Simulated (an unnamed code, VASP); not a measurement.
# SnPtSe3S (1T-SnSSe under 1T-PtSe2, AC): VASP beside the unnamed code

One calculation is typed for both programs; each brings its own data sets. How far apart do they land? The cell is taken from a series of runs on this material, whose earlier steps may have relaxed, scaled, displaced or heated it; both programs get it as it stands.

Method: plane waves, with VASP 6.6.1 beside it; PBE with D3(BJ), in the unnamed code.

## Step 1: The structure

The cell holds 6 atoms: 3 Se, 1 Sn, 1 S and 1 Pt. Its edges and angles: a = 3.725 Å, b = 3.725 Å, c = 27.322 Å, α = 90.0°, β = 90.0°, γ = 120.0°. Vacuum lies along c.

As a file:

```xyz
6
Lattice="3.7246 0.0000 0.0000 -1.8623 3.2256 0.0000 0.0000 0.0000 27.3222" Properties=species:S:1:pos:R:3
Se    1.8623    1.0752    9.0000
Se    0.0000    2.1504   15.6953
Se    0.0000    0.0000   18.3222
Sn    0.0000    0.0000   10.6277
S     0.0000    2.1504   12.0996
Pt    1.8623    1.0752   17.0070
```

## Step 2: VASP: single point, PBE with D3(BJ)

With cell and atoms fixed, the geometry can't cause a difference; cores, projectors, grids and the points listed under the comparison can.

Lines of VASP's logs that name or quote its potential files are left out.

The input, INCAR:

```
SYSTEM = SnPtSe3S
PREC = Accurate
ENCUT = 400
EDIFF = 1E-06
NELM = 120
ISMEAR = -1
SIGMA = 0.02585
LREAL = .FALSE.
ALGO = Normal
GGA = PE
IVDW = 12
NBANDS = 30
LASPH = .TRUE.
LORBIT = 11
LWAVE = .FALSE.
LCHARG = .FALSE.
ISIF = 2
LDIPOL = .TRUE.
IDIPOL = 3
DIPOL = 0.5 0.5 0.506
LVHAR = .TRUE.
GGA_COMPAT = .FALSE.
EFERMI = MIDGAP
NELMDL = -8
KPAR = 2
```

The input, POSCAR:

```
SnPtSe3S
1.0
    3.7246262214      0.0000000000      0.0000000000
   -1.8623131107      3.2256209273      0.0000000000
    0.0000000000      0.0000000000     27.3221868083
Se Sn S Pt
3 1 1 1
Direct
    0.6666666667      0.3333333333      0.3294026230
    0.3333333333      0.6666666667      0.5744537955
    0.0000000000      0.0000000000      0.6705973770
    0.0000000000      0.0000000000      0.3889777192
    0.3333333333      0.6666666667      0.4428505478
    0.6666666667      0.3333333333      0.6224600617
```

The input, KPOINTS:

```
Automatic mesh
0
Gamma
12 12 1
0 0 0
```

The projector-augmented-wave data sets are Se, Sn_d, S and Pt (PBE family, release 64).

Run with:

```console
$ mpirun -np 2 vasp_std
```

Numbers of over 12 decimals in the logs are rounded to 6 here.

The program printed:

```text
[banner, memory and clock lines left out]
running    2 mpi-ranks, on    1 nodes
 distrk:  each k-point on    1 cores,    2 groups
 distr:  one band on    1 cores,    1 groups

 POSCAR found type information on POSCAR SeSnS Pt
 POSCAR found :  4 types and       6 ions
 LDA part: xc-table for (Slater+PW92), standard interpolation
 POSCAR, INCAR and KPOINTS ok, starting setup
 FFT: planning ... GRIDC
 FFT: planning ... GRID_SOFT
 FFT: planning ... GRID
 WAVECAR not read
 entering main loop
       N       E                     dE             d eps       ncg     rms          rms(c)
DAV:   1     0.355484497810E+03    0.35548E+03   -0.17398E+04  1268   0.113E+03
DAV:   2     0.136047071339E+02   -0.34188E+03   -0.32784E+03  1426   0.261E+02
DAV:   3    -0.263397461437E+02   -0.39944E+02   -0.38918E+02  1386   0.107E+02
DAV:   4    -0.279275669116E+02   -0.15878E+01   -0.15673E+01  1420   0.238E+01
DAV:   5    -0.279869913923E+02   -0.59424E-01   -0.59377E-01  1574   0.434E+00
DAV:   6    -0.279887207165E+02   -0.17293E-02   -0.17289E-02  1532   0.733E-01
DAV:   7    -0.279887870245E+02   -0.66308E-04   -0.66305E-04  1702   0.126E-01
DAV:   8    -0.279887878501E+02   -0.82556E-06   -0.82539E-06  1460   0.143E-02    0.140E+01
DAV:   9    -0.269705689271E+02    0.10182E+01   -0.53808E+00  1248   0.183E+01    0.858E+00
DAV:  10    -0.268098756011E+02    0.16069E+00   -0.18284E+00  1176   0.986E+00    0.398E+00
DAV:  11    -0.267443491581E+02    0.65526E-01   -0.16962E-01  1362   0.313E+00    0.999E-01
DAV:  12    -0.267393707990E+02    0.49784E-02   -0.61998E-02  1332   0.159E+00    0.323E-01
DAV:  13    -0.267390015573E+02    0.36924E-03   -0.73100E-03  1350   0.522E-01    0.205E-01
DAV:  14    -0.267390930346E+02   -0.91477E-04   -0.62833E-04  1432   0.204E-01    0.114E-01
[...]
DAV:  20    -0.267392664397E+02   -0.39736E-04   -0.47285E-06  1180   0.848E-03    0.312E-03
DAV:  21    -0.267392830735E+02   -0.16634E-04   -0.78363E-07   986   0.373E-03    0.228E-03
DAV:  22    -0.267392998400E+02   -0.16767E-04   -0.82170E-07   924   0.345E-03    0.872E-04
DAV:  23    -0.267393057755E+02   -0.59355E-05   -0.64258E-07   964   0.211E-03    0.518E-04
DAV:  24    -0.267393086943E+02   -0.29188E-05   -0.12016E-07   888   0.137E-03    0.414E-04
DAV:  25    -0.267393099999E+02   -0.13056E-05   -0.63750E-08   870   0.948E-04    0.331E-04
DAV:  26    -0.267393117408E+02   -0.17409E-05   -0.36135E-08   846   0.847E-04    0.296E-04
DAV:  27    -0.267393120943E+02   -0.35348E-06   -0.16073E-08   852   0.476E-04
   1 F= -.28566714E+02 E0= -.28566654E+02  d E =-.120684E-03
```

Parts of OUTCAR (step 2):

```text
ion  position               nearest neighbor table
   1  0.667  0.333  0.329-   4 2.70   4 2.70   4 2.70
   2  0.333  0.667  0.574-   6 2.52   6 2.52   6 2.52
   3  0.000  0.000  0.671-   6 2.52   6 2.52   6 2.52
   4  0.000  0.000  0.389-   5 2.61   5 2.61   5 2.61   1 2.70   1 2.70   1 2.70
   5  0.333  0.667  0.443-   4 2.61   4 2.61   4 2.61
   6  0.667  0.333  0.622-   2 2.52   2 2.52   2 2.52   3 2.52   3 2.52   3 2.52

  LATTYP: Found a hexagonal cell.
 ALAT       =     3.7246262214
 C/A-ratio  =     7.3355513236

 Subroutine GETGRP returns: Found  6 space group operations
 (whereof  6 operations were pure point group operations)

The static configuration has the point symmetry C_3v.

 Found     19 irreducible k-points:

   k-points           NKPTS =     19   k-points in BZ     NKDIM =     19   number of bands    NBANDS=     30

   dimension x,y,z NGX =    24 NGY =   24 NGZ =  180
   dimension x,y,z NGXF=    48 NGYF=   48 NGZF=  360

   ENCUT  =  400.0 eV  29.40 Ry    5.42 a.u.   6.07  6.07 44.56*2*pi/ulx,y,z

   NELECT =      48.0000    total number of electrons

 k-points in reciprocal lattice and weights: Automatic mesh
   0.00000000  0.00000000  0.00000000       0.007
   0.08333333 -0.00000000  0.00000000       0.042
   0.16666667  0.00000000  0.00000000       0.042
   0.25000000 -0.00000000  0.00000000       0.042
   0.33333333 -0.00000000  0.00000000       0.042
   0.41666667 -0.00000000  0.00000000       0.042
   0.50000000 -0.00000000  0.00000000       0.021
   0.08333333  0.08333333  0.00000000       0.042
   0.16666667  0.08333333  0.00000000       0.083
[...]
0.33333333  0.25000000  0.00000000       0.083
   0.33333333  0.33333333  0.00000000       0.014

 dipolmoment           0.000000      0.000000      0.023009 electrons x Angstroem

 average (electrostatic) potential at core
       1 -59.1001       2 -59.2271       3 -59.2119       4-108.5481       5 -92.5790
       6 -75.2557

 E-fermi :  -0.9771

 k-point     1 :       0.0000    0.0000    0.0000
  band No.  band energies     occupation
    ...
     20      -1.7202      2.00000
     21      -1.7202      2.00000
     22      -1.6685      2.00000
     23      -1.1588      1.99823
     24      -1.1588      1.99823
     25       0.1031      0.00000
     26       1.6099      0.00000
     27       1.8122      0.00000
     28       1.8122      0.00000
     29       3.1136      0.00000
    ...

 k-point     2 :       0.0833   -0.0000    0.0000
  band No.  band energies     occupation
    ...
     20      -2.1947      2.00000
     21      -1.7412      2.00000
     22      -1.5361      2.00000
     23      -1.1874      1.99941
     24      -1.1557      1.99800
     25       0.4196      0.00000
     26       1.3184      0.00000
     27       1.6994      0.00000
     28       2.0457      0.00000
     29       2.9548      0.00000
    ...

 k-point     3 :       0.1667    0.0000    0.0000
  band No.  band energies     occupation
    ...
     20      -2.8904      2.00000
     21      -1.8225      2.00000
     22      -1.3612      2.00000
     23      -1.2371      1.99991
     24      -1.2286      1.99988
     25       0.4979      0.00000
     26       0.6370      0.00000
     27       1.4957      0.00000
     28       2.3690      0.00000
     29       3.4005      0.00000
    ...

 Edisp (eV)   -1.82740

  Total      -0.08895    -0.08895    -0.05895     0.00000     0.00000     0.00000
  in kB      -0.43417    -0.43417    -0.28774     0.00000     0.00000     0.00000
  external pressure =       -0.39 kB  Pullay stress =        0.00 kB

  energy-cutoff  :      400.00
  volume of cell :      328.26
      direct lattice vectors                 reciprocal lattice vectors
     3.724626221  0.000000000  0.000000000     0.268483316  0.155008915  0.000000000
    -1.862313111  3.225620927  0.000000000     0.000000000  0.310017830  0.000000000
     0.000000000  0.000000000 27.322186808     0.000000000  0.000000000  0.036600291

 POSITION                                       TOTAL-FORCE (eV/Angst)
 -----------------------------------------------------------------------------------
      1.86231      1.07521      9.00000        -0.000000     -0.000000     -0.012937
     -0.00000      2.15041     15.69533         0.000000     -0.000000      0.005212
      0.00000      0.00000     18.32219         0.000000      0.000000     -0.004740
      0.00000      0.00000     10.62772         0.000000      0.000000      0.019982
     -0.00000      2.15041     12.09965         0.000000      0.000000     -0.008434
      1.86231      1.07521     17.00697        -0.000000      0.000000      0.000917
 -----------------------------------------------------------------------------------
    total drift:                               -0.000000     -0.000000     -0.000046

  FREE ENERGIE OF THE ION-ELECTRON SYSTEM (eV)
  ---------------------------------------------------
  free  energy   TOTEN  =       -28.5667142349 eV

  energy  without entropy=      -28.5665935507  energy(sigma->0) =      -28.56665389

 vacuum level on the upper side and lower side of the slab         4.548         4.201

 total charge
# of ion       s       p       d       tot
------------------------------------------
    1        1.484   2.325   0.028   3.836
    2        1.479   2.247   0.057   3.783
    3        1.477   2.247   0.056   3.780
    4        1.039   1.020  10.117  12.177
    5        1.367   2.318   0.000   3.685
    6        0.675   0.694   7.995   9.364
--------------------------------------------------
tot          7.521  10.851  18.252  36.624

[... 3 further parts left out ...]
```

(Part 1 of 2 ends here.)

[Lines on the potential files, build, host, timing and source positions are cut from VASP's logs without a mark.]

[Logs are printed without paths, hosts, clocks, repeated set-up lines and the standing remarks that a program may print on its own settings, such as how far it seeks lower states.]

[Hosts, paths, dates, database ids (printed as entryN), source tags and the programs' standing remarks are cut or masked in the printed files.]

[VASP runs that did not converge can be left out without a line of their own.]
